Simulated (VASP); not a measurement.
# Ta2CF2 in VASP: further runs

One slab, Ta2CF2, is run at these levels: PBE+D3(BJ); tasks: single point.

Everything below comes from runs of VASP 6.6.1. Logs are shortened: lines on timing, memory, paths and dates and some standing lists are left out, and cuts for length are marked.

### 1 Starting point

The cell holds a slab with vacuum, 5 atoms: a = 2.978 Å, b = 2.978 Å, c = 34.000 Å, α = 90.00°, β = 90.00°, γ = 120.00°.

The cell was built by a generator and needn't be a form met in nature.

### 2 Single point, PBE+D3(BJ)

File INCAR:

```
SYSTEM = Ta2CF2
PREC = Accurate
ENCUT = 520
EDIFF = 1E-6
ISMEAR = 0
SIGMA = 0.1
LREAL = .False.
LASPH = .True.
NELM = 60
ALGO = Fast
ISIF = 2
LWAVE = .False.
LCHARG = .False.
LDIPOL = .True.
IDIPOL = 3
DIPOL = 0.5 0.5 0.500
GGA = PE
IVDW = 12
NBANDS = 28
```

File KPOINTS:

```
Automatic mesh
0
Gamma
  15 15 1
  0 0 0
```

File POSCAR:

```
Ta2CF2
1.0
    2.9782341070      0.0000000000      0.0000000000
   -1.4891170535      2.5792263951      0.0000000000
    0.0000000000      0.0000000000     34.0000000000
Ta C F
2 1 2
Direct
    0.3333333333      0.6666666667      0.5397338575
    0.6666666667      0.3333333333      0.4602661425
    0.0000000000      0.0000000000      0.5000000000
    0.0000000000      0.0000000000      0.5822062352
    0.0000000000      0.0000000000      0.4177937648
```

Potentials or basis: VASP PAW PBE potentials, release 64 (Ta_pv, C, F).

Run with:

```console
$ cat potpaw_PBE.64/Ta_pv/POTCAR potpaw_PBE.64/C/POTCAR potpaw_PBE.64/F/POTCAR > POTCAR
$ mpirun -np 1 vasp_std > vasp.out
```

OUTCAR:

```text
SYSTEM = Ta2CF2
   PREC = Accurate
   ENCUT = 520
   EDIFF = 1E-6
   ISMEAR = 0
   LREAL = .False.
   LASPH = .True.
   NELM = 60
   ISIF = 2
   GGA = PE
   IVDW = 12
 IVDW          = 12

 ion  position               nearest neighbor table
   1  0.333  0.667  0.540-   3 2.19   3 2.19   3 2.19   4 2.25   4 2.25   4 2.25   2 3.20   2 3.20
                             2 3.20
   2  0.667  0.333  0.460-   3 2.19   3 2.19   3 2.19   5 2.25   5 2.25   5 2.25   1 3.20   1 3.20
                             1 3.20
   3  0.000  0.000  0.500-   1 2.19   2 2.19   2 2.19   1 2.19   2 2.19   1 2.19
   4  0.000  0.000  0.582-   1 2.25   1 2.25   1 2.25
   5  0.000  0.000  0.418-   2 2.25   2 2.25   2 2.25

  LATTYP: Found a hexagonal cell.
 ALAT       =     2.9782341070
 C/A-ratio  =    11.4161609794

  Lattice vectors:

 A1 = (   2.9782341070,   0.0000000000,   0.0000000000)
 A2 = (  -1.4891170535,   2.5792263951,   0.0000000000)
 A3 = (   0.0000000000,   0.0000000000,  34.0000000000)

Analysis of symmetry for initial positions (statically):
=====================================================================
 Subroutine PRICEL returns:
 Original cell was already a primitive cell.

 Routine SETGRP: Setting up the symmetry group for a
 hexagonal supercell.

 Subroutine GETGRP returns: Found 12 space group operations
 (whereof 12 operations were pure point group operations)
 out of a pool of 24 trial point group operations.

The static configuration has the point symmetry D_3d.

Analysis of symmetry for dynamics (positions and initial velocities):
=====================================================================
 Subroutine PRICEL returns:
 Original cell was already a primitive cell.

 Routine SETGRP: Setting up the symmetry group for a
 hexagonal supercell.

 Subroutine GETGRP returns: Found 12 space group operations
 (whereof 12 operations were pure point group operations)
 out of a pool of 24 trial point group operations.

The dynamic configuration has the point symmetry D_3d.

 Subroutine INISYM returns: Found 12 space group operations
 (whereof 12 operations are pure point group operations),
 and found     1 'primitive' translations

----------------------------------------------------------------------------------------

                                     Primitive cell

  volume of cell :     261.1724

  direct lattice vectors                    reciprocal lattice vectors
     2.978234107  0.000000000  0.000000000     0.335769441  0.193856577  0.000000000
    -1.489117054  2.579226395  0.000000000     0.000000000  0.387713154  0.000000000
     0.000000000  0.000000000 34.000000000     0.000000000  0.000000000  0.029411765

  length of vectors
     2.978234107  2.978234107 34.000000000     0.387713154  0.387713154  0.029411765

  position of ions in fractional coordinates (direct lattice)
     0.333333333  0.666666667  0.539733858
     0.666666667  0.333333333  0.460266142
     0.000000000  0.000000000  0.500000000
     0.000000000  0.000000000  0.582206235
     0.000000000  0.000000000  0.417793765

  ion indices of the primitive-cell ions
   primitive index   ion index
                 1           1
                 2           2
                 3           3
                 4           4
                 5           5

----------------------------------------------------------------------------------------

 KPOINTS: Automatic mesh

Automatic generation of k-mesh.
 Grid dimensions read from file:
 generate k-points for:   15   15    1

 Generating k-lattice:

  Cartesian coordinates                     Fractional coordinates (reciprocal lattice)
     0.022384629  0.012923772  0.000000000     0.066666667  0.000000000  0.000000000
     0.000000000  0.025847544  0.000000000     0.000000000  0.066666667  0.000000000
     0.000000000  0.000000000  0.029411765     0.000000000  0.000000000  1.000000000

  Length of vectors
     0.025847544  0.025847544  0.029411765

  Shift w.r.t. Gamma in fractional coordinates (k-lattice)
     0.000000000  0.000000000  0.000000000

 Subroutine IBZKPT returns following result:
 ===========================================

 Found     27 irreducible k-points:

 Following reciprocal coordinates:
            Coordinates               Weight
  0.000000  0.000000  0.000000      1.000000
  0.066667  0.000000  0.000000      6.000000
  0.133333  0.000000  0.000000      6.000000
  0.200000  0.000000  0.000000      6.000000
  0.266667  0.000000  0.000000      6.000000
  0.333333  0.000000  0.000000      6.000000
[... 16 lines left out ...]
  0.333333  0.200000  0.000000     12.000000
  0.400000  0.200000  0.000000      6.000000
 [... further k-points ...]
   k-points           NKPTS =     27   k-points in BZ     NKDIM =     27   number of bands    NBANDS=     28
   number of dos      NEDOS =    301   number of ions     NIONS =      5
   total plane-waves  NPLWV = 147456
   dimension x,y,z NGX =    24 NGY =   24 NGZ =  256
   dimension x,y,z NGXF=    48 NGYF=   48 NGZF=  512
   ions per type =               2   1   2
   NGX,Y,Z   is equivalent  to a cutoff of  13.40, 13.40, 12.52 a.u.
   NGXF,Y,Z  is equivalent  to a cutoff of  26.79, 26.79, 25.03 a.u.
 SYSTEM =  Ta2CF2
   PREC   = accura    normal or accurate (medium, high low for compatibility)
   ISTART =      0    job   : 0-new  1-cont  2-samecut
   ICHARG =      2    charge: 1-file 2-atom 10-const
   ISPIN  =      1    spin polarized calculation?
   LNONCOLLINEAR =      F non collinear calculations
   LSORBIT =      F    spin-orbit coupling
   LASPH  =      T    aspherical Exc in radial PAW
   ENCUT  =  520.0 eV  38.22 Ry    6.18 a.u.   5.54  5.54 63.22*2*pi/ulx,y,z
   NELM   =     60;   NELMIN=  2; NELMDL= -5     # of ELM steps
   EDIFF  = 0.1E-05   stopping-criterion for ELM
   LREAL  =      F    real-space projection
   EDIFFG = 0.1E-04   stopping-criterion for IOM
   NSW    =      0    number of steps for IOM
   IBRION =     -1    ionic relax: 0-MD 1-quasi-New 2-CG
   NFREE  =      0    steps in history (QN), initial steepest desc. (CG)
   ISIF   =      2    stress and relaxation
   ISYM   =      2    0-nonsym 1-usesym 2-fastsym
   POTIM  = 0.5000    time-step for ionic-motion
   TEBEG  =    0.0;   TEEND  =   0.0 temperature during run
   PSTRESS=    0.0 pullay stress
   NELECT =      40.0000    total number of electrons
   NUPDOWN=      -1.0000    fix difference up-down
   EMIN   =  10.00;   EMAX   =-10.00  energy-range for DOS
   EFERMI =   0.00;   METHOD = LEGACY
   ISMEAR =     0;   SIGMA  =   0.10  broadening in eV -4-tet -1-fermi 0-gaus
   EFERMI_NEDOS =   21; number of points for ismear=-14 and -15
   IALGO  =     68    algorithm
   IMIX   =      4    mixing-type and parameters
     AMIX     =   0.40;   BMIX     =  1.00
     AMIX_MAG =   1.60;   BMIX_MAG =  1.00
  volume/ion in A,a.u.               =      52.23       352.50
  Fermi-wavevector in a.u.,A,eV,Ry     =   0.875896  1.655203 10.438300  0.767193
  Thomas-Fermi vector in A             =   1.995630
   LORBIT       =      0    0 simple, 1 ext, 2 COOP (PROOUT), +10 PAW based schemes
   GGA     = PE    functional components
   LHFCALC =     F    Hartree Fock is set to
   AEXX    =    0.0000 exact exchange contribution
   IVDW    =    12    specifies the selected vdW correction
   LEPSILON=     F    determine dielectric tensor
   LRPA    =     F    only Hartree local field effects (RPA)
 non-spin polarized calculation
 RMM-DIIS sequential band-by-band and
 Gauss-broadening in eV      SIGMA  =   0.10
  energy-cutoff  :      520.00
  volume of cell :      261.17
 maximum number of plane-waves:      7135
 NGX is ok and might be reduce to    24
   NGX = 11   NGY = 11   NGZ =127

 dipolmoment           0.000000      0.000000      0.000000 electrons x Angstroem

 number of electron      40.0000006 magnetization

 dipolmoment           0.000000      0.000000     -0.000000 electrons x Angstroem

 Free energy of the ion-electron system (eV)
  ---------------------------------------------------
  ext. energy  EPLUGINS =         0.00000000
  ---------------------------------------------------
  free energy    TOTEN  =       -44.22712644 eV

  energy without entropy =      -44.22295040  energy(sigma->0) =      -44.22503842

 E-fermi :  -1.4819     XC(G=0):  -2.9625

 val. band max:       -1.5003538121   @ k =   0.0667   0.0667   0.0000
 cond. band min:      -1.4302685717   @ k =   0.4667   0.0667   0.0000
 fundamental gap:      0.0700852404
 Fermi energy:        -1.4818847747

 k-point     1 :       0.0000    0.0000    0.0000
  band No.  band energies     occupation
      1     -37.7482      2.00000
      2     -37.4155      2.00000
      3     -36.7948      2.00000
      4     -36.7948      2.00000
      5     -36.7720      2.00000
      6     -36.7720      2.00000
[... 20 lines left out ...]
     27       0.6955      0.00000
     28       0.9529      0.00000

 k-point     2 :       0.0667    0.0000    0.0000
  band No.  band energies     occupation
      1     -37.7366      2.00000
      2     -37.4110      2.00000
      3     -36.8361      2.00000
      4     -36.8133      2.00000
      5     -36.8053      2.00000
      6     -36.7791      2.00000
[... 20 lines left out ...]
     27       0.8167      0.00000
     28       1.5089      0.00000

 k-point     3 :       0.1333    0.0000    0.0000
  band No.  band energies     occupation
      1     -37.7034      2.00000
      2     -37.3995      2.00000
      3     -36.9517      2.00000
      4     -36.9267      2.00000
      5     -36.8339      2.00000
      6     -36.8000      2.00000
[... 616 lines left out ...]
      3     -37.3956      2.00000
      4     -37.3150      2.00000
      5     -37.1684      2.00000
      6     -37.1319      2.00000
[... 20 lines left out ...]
     27       3.9012      0.00000
     28       4.4502      0.00000

 k-point    24 :       0.4000    0.2000    0.0000
  band No.  band energies     occupation
      1     -37.6225      2.00000
      2     -37.5819      2.00000
      3     -37.3701      2.00000
      4     -37.3362      2.00000
      5     -37.1860      2.00000
      6     -37.1486      2.00000
[... 20 lines left out ...]
     27       4.0735      0.00000
     28       4.8517      0.00000

 [... further k-points ...]

------------------------ aborting loop because EDIFF is reached ----------------------------------------

 vacuum level on the upper side and lower side of the slab       (xc-potential included)        -0.116        -0.116

 Edisp (eV)   -1.15492

 E8    (eV) :    -0.5527

  FORCE on cell =-STRESS in cart. coord.  units (eV):
  Direction    XX          YY          ZZ          XY          YZ          ZX
  --------------------------------------------------------------------------------------
  -------------------------------------------------------------------------------------
  Total       0.16189     0.16189     0.11533     0.00000     0.00000     0.00000
  in kB       0.99314     0.99314     0.70750     0.00000     0.00000     0.00000
  external pressure =        0.90 kB  Pullay stress =        0.00 kB

 VOLUME and BASIS-vectors are now :
 -----------------------------------------------------------------------------
  energy-cutoff  :      520.00
  volume of cell :      261.17
      direct lattice vectors                 reciprocal lattice vectors
     2.978234107  0.000000000  0.000000000     0.335769441  0.193856577  0.000000000
    -1.489117054  2.579226395  0.000000000     0.000000000  0.387713154  0.000000000
     0.000000000  0.000000000 34.000000000     0.000000000  0.000000000  0.029411765

 POSITION                                       TOTAL-FORCE (eV/Angst)
 -----------------------------------------------------------------------------------
     -0.00000      1.71948     18.35095        -0.000000      0.000000      0.008765
      1.48912      0.85974     15.64905        -0.000000     -0.000000     -0.008765
      0.00000      0.00000     17.00000         0.000000      0.000000     -0.000000
      0.00000      0.00000     19.79501         0.000000      0.000000      0.035440
      0.00000      0.00000     14.20499        -0.000000      0.000000     -0.035440
 -----------------------------------------------------------------------------------
    total drift:                               -0.000000      0.000000      0.000000

  FREE ENERGIE OF THE ION-ELECTRON SYSTEM (eV)
  ---------------------------------------------------
  free  energy   TOTEN  =       -45.3820504047 eV

  energy  without entropy=      -45.3778743660  energy(sigma->0) =      -45.37996239

 vacuum level on the upper side and lower side of the slab         2.277         2.277
```

It took 4 min on 1 thread of Intel Xeon Platinum 8375C at 2.90GHz (Ice Lake), shared host; peak memory 0.49 GiB.

Results:

```yaml
Free_energy: -45.3821 eV
Largest_force: 0.035 eV/Å
Band_gap_on_the_k_mesh: none (metal or under the smearing width)
Dispersion_energy_per_atom: -0.231 eV
```

Forces in eV/Å, atoms in the order of the input:
```
Ta   0.000  0.000  0.009
Ta   0.000  0.000 -0.009
C    0.000  0.000  0.000
F    0.000  0.000  0.035
F    0.000  0.000 -0.035
```

Levels at points of the mesh, in eV from the Fermi level:
```
           k point  band 16  band 17  band 18  band 19  band 20  band 21  band 22  band 23  band 24  band 25
(0.00, 0.00, 0.00)    -5.83    -3.85    -3.85    -2.54    -0.41    -0.41     1.11     1.31     1.31     1.42
```

Spin-orbit coupling is left out, which matters for the levels of Ta.

[end of part 1 of 2]
